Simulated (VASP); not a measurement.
InN (zinc blende): the cohesive energy from VASP (plane waves, PAW) at several levels of theory. Atoms are spin-polarised in a large box without symmetry, with the spin fixed by Hund's rule, and may not be in the lowest state of each functional; no zero-point energy is added.

| level | cohesive energy (eV/atom) |
|---|---|
| SCAN | 3.63 |
| r2SCAN | 3.65 |

The cell of the SCAN run:

Space group F-43m (No. 216); a = 5.000 Å, b = 5.000 Å, c = 5.000 Å, α = 90.00°, β = 90.00°, γ = 90.00°

```json
[
 {"atom": "In", "site": "4a", "symmetry": "-43m", "x": "0.0000", "y": "0.0000", "z": "0.0000"},
 {"atom": "N", "site": "4d", "symmetry": "-43m", "x": "0.7500", "y": "0.7500", "z": "0.7500"}
]
```
(The calculation used a cell of 2 atoms; values per cell refer to that cell.)

Only levels that ran to the end are used. Left out are those held back, those with too coarse a band path, GW runs whose mesh misses a band edge, hybrids' fits of cells that aren't cubic and levels without matching references; a question may draw on a part of the rest.
